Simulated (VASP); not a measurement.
Computed with LDA (Ceperley-Alder, Perdew-Zunger), VASP's LDA PAW potentials (set 64) (plane waves; VASP).

VASP ran on this input.

File POSCAR:
```
Tl
1.0
  1.6919515527  -2.9305461493   0.0000000000
  1.6919515527   2.9305461493   0.0000000000
  0.0000000000   0.0000000000   5.4933510887
Tl
2
direct
  0.3333330000   0.6666670000   0.2500000000
  0.6666670000   0.3333330000   0.7500000000
```

**KPOINTS**
```
Automatic mesh
0
Gamma
12 12 7
0 0 0
```

**INCAR**
```
# general
SYSTEM   =  Tl
PREC     =  Accurate
ENCUT    =  500
LREAL    =  .False.
LASPH    =  .True.

# electronic loop
EDIFF    =  1E-6
NELM     =  100
ALGO     =  Normal
LMAXMIX  =  4

# smearing
ISMEAR   =  1
SIGMA    =  0.1

# ions
IBRION   =  2
NSW      =  40
ISIF     =  3
EDIFFG   =  -0.02

# output
LWAVE    =  .False.
LCHARG   =  .False.
```

POTCAR, in this order: Tl_d (LDA.64 set). Program: vasp_std.

The resulting files:

### OSZICAR
```
       N       E                     dE             d eps       ncg     rms          rms(c)
DAV:   1     0.124062435763E+03    0.12406E+03   -0.14382E+04  2592   0.141E+03
DAV:   2    -0.379657958237E+01   -0.12786E+03   -0.12641E+03  2749   0.293E+02
DAV:   3    -0.591885013566E+01   -0.21223E+01   -0.21113E+01  3054   0.334E+01
DAV:   4    -0.593084624439E+01   -0.11996E-01   -0.11980E-01  2935   0.257E+00
DAV:   5    -0.593096796810E+01   -0.12172E-03   -0.12172E-03  2995   0.272E-01    0.368E+00
DAV:   6    -0.587016952836E+01    0.60798E-01   -0.11392E-01  2768   0.292E+00    0.253E+00
DAV:   7    -0.585866485590E+01    0.11505E-01   -0.49751E-02  2736   0.189E+00    0.767E-01
DAV:   8    -0.585747965689E+01    0.11852E-02   -0.45313E-03  2726   0.590E-01    0.402E-02
DAV:   9    -0.585748252852E+01   -0.28716E-05   -0.18936E-05  3153   0.416E-02    0.764E-03
DAV:  10    -0.585748236454E+01    0.16398E-06   -0.15548E-06  1700   0.109E-02
   1 F= -.58574824E+01 E0= -.58577147E+01  d E =-.585748E+01
       N       E                     dE             d eps       ncg     rms          rms(c)
DAV:   1    -0.588160476833E+01   -0.24122E-01   -0.80622E-01  2651   0.716E+00    0.665E-01
DAV:   2    -0.586712714875E+01    0.14478E-01   -0.15792E-02  2718   0.122E+00    0.352E-01
DAV:   3    -0.586143128630E+01    0.56959E-02   -0.94632E-03  2753   0.918E-01    0.140E-01
DAV:   4    -0.586124646168E+01    0.18482E-03   -0.10264E-03  2799   0.272E-01    0.199E-02
DAV:   5    -0.586124129009E+01    0.51716E-05   -0.64814E-05  2891   0.726E-02    0.129E-02
DAV:   6    -0.586124076476E+01    0.52533E-06   -0.34109E-06  2496   0.156E-02
   2 F= -.58612408E+01 E0= -.58616501E+01  d E =-.375840E-02
       N       E                     dE             d eps       ncg     rms          rms(c)
DAV:   1    -0.605264479863E+01   -0.19140E+00   -0.72082E+00  2685   0.214E+01    0.200E+00
DAV:   2    -0.592250952931E+01    0.13014E+00   -0.13352E-01  2673   0.350E+00    0.106E+00
DAV:   3    -0.586983379240E+01    0.52676E-01   -0.86523E-02  2715   0.275E+00    0.421E-01
DAV:   4    -0.586828113908E+01    0.15527E-02   -0.90203E-03  2829   0.809E-01    0.647E-02
DAV:   5    -0.586821886784E+01    0.62271E-04   -0.57408E-04  2813   0.217E-01    0.399E-02
DAV:   6    -0.586821425216E+01    0.46157E-05   -0.32785E-05  2692   0.490E-02    0.332E-03
DAV:   7    -0.586821428342E+01   -0.31264E-07   -0.49798E-07  1566   0.645E-03
   3 F= -.58682143E+01 E0= -.58682360E+01  d E =-.107319E-01
       N       E                     dE             d eps       ncg     rms          rms(c)
DAV:   1    -0.587572078690E+01   -0.75065E-02   -0.28536E-01  2681   0.424E+00    0.393E-01
DAV:   2    -0.587062447334E+01    0.50963E-02   -0.51444E-03  2664   0.713E-01    0.210E-01
DAV:   3    -0.586856877003E+01    0.20557E-02   -0.34060E-03  2730   0.562E-01    0.800E-02
DAV:   4    -0.586852245839E+01    0.46312E-04   -0.34070E-04  2779   0.157E-01    0.128E-02
DAV:   5    -0.586852029000E+01    0.21684E-05   -0.23932E-05  2824   0.452E-02    0.827E-03
DAV:   6    -0.586851981493E+01    0.47507E-06   -0.15544E-06  1696   0.114E-02
   4 F= -.58685198E+01 E0= -.58684879E+01  d E =-.110375E-01
       N       E                     dE             d eps       ncg     rms          rms(c)
DAV:   1    -0.595075254005E+01   -0.82232E-01   -0.18939E+00  2615   0.120E+01    0.157E+00
DAV:   2    -0.588126175588E+01    0.69491E-01   -0.14632E-01  2633   0.346E+00    0.572E-01
DAV:   3    -0.586964213734E+01    0.11620E-01   -0.30773E-02  2707   0.162E+00    0.387E-01
DAV:   4    -0.586871057352E+01    0.93156E-03   -0.28378E-03  2690   0.456E-01    0.328E-02
DAV:   5    -0.586868317671E+01    0.27397E-04   -0.35000E-04  2659   0.166E-01    0.300E-02
DAV:   6    -0.586868338032E+01   -0.20361E-06   -0.67590E-06  2759   0.209E-02
   5 F= -.58686834E+01 E0= -.58686181E+01  d E =-.163565E-03
       N       E                     dE             d eps       ncg     rms          rms(c)
DAV:   1    -0.588639255135E+01   -0.17709E-01   -0.39803E-01  2623   0.557E+00    0.729E-01
DAV:   2    -0.587193386268E+01    0.14459E-01   -0.29270E-02  2642   0.153E+00    0.266E-01
DAV:   3    -0.586944171870E+01    0.24921E-02   -0.64377E-03  2730   0.734E-01    0.186E-01
DAV:   4    -0.586923375154E+01    0.20797E-03   -0.55387E-04  2684   0.202E-01    0.146E-02
DAV:   5    -0.586922869475E+01    0.50568E-05   -0.91647E-05  2717   0.852E-02    0.134E-02
DAV:   6    -0.586922752385E+01    0.11709E-05   -0.37037E-06  2303   0.172E-02    0.318E-03
DAV:   7    -0.586922746326E+01    0.60592E-07   -0.23934E-07  1302   0.481E-03
   6 F= -.58692275E+01 E0= -.58691667E+01  d E =-.707648E-03
```

### OUTCAR
```
------------------------ aborting loop because EDIFF is reached ----------------------------------------
  FORCE on cell =-STRESS in cart. coord.  units (eV):
  Direction    XX          YY          ZZ          XY          YZ          ZX
  --------------------------------------------------------------------------------------
  Total       -0.0091381     -0.0091381      0.0008679      0.0000000     -0.0000000      0.0000000
  in kB       -0.2667317     -0.2667318      0.0253341      0.0000000     -0.0000000      0.0000000
  external PRESSURE =      -0.1693765 kB  Pullay stress =       0.0000000 kB
  volume of cell :       54.89
      direct lattice vectors                 reciprocal lattice vectors
     1.728958837 -2.994644651  0.000000000     0.289191385 -0.166964718  0.000000000
     1.728958837  2.994644651 -0.000000000     0.289191385  0.166964718  0.000000000
    -0.000000000 -0.000000000  5.300704087    -0.000000000  0.000000000  0.188654183
 POSITION                                       TOTAL-FORCE (eV/Angst)
 -----------------------------------------------------------------------------------
      1.72896      0.99822      1.32518        -0.000000     -0.000000     -0.000000
      1.72896     -0.99822      3.97553         0.000000      0.000000      0.000000
 -----------------------------------------------------------------------------------
    total drift:                               -0.000013      0.000450      0.000010
  FREE ENERGIE OF THE ION-ELECTRON SYSTEM (eV)
  ---------------------------------------------------
  free  energy   TOTEN  =        -5.8692274633 eV

  energy  without entropy=       -5.8690451344  energy(sigma->0) =       -5.86916669

 reached required accuracy - stopping structural energy minimisation
```
(Selected blocks of OUTCAR.)

**CONTCAR**
```
Tl
   1.00000000000000
     1.7289588365411399   -2.9946446514426941    0.0000000000000001
     1.7289588365411399    2.9946446514426941   -0.0000000000000000
    -0.0000000000000000   -0.0000000000000000    5.3007040873110176
  Tl
     2
Direct
     0.3333330000000032    0.6666669999999968    0.2500000000000000
     0.6666669999999968    0.3333330000000032    0.7500000000000000
```

The compound is Tl in the hcp structure. This run relaxes it. Symmetry was kept, so distortions that lower it aren't found.
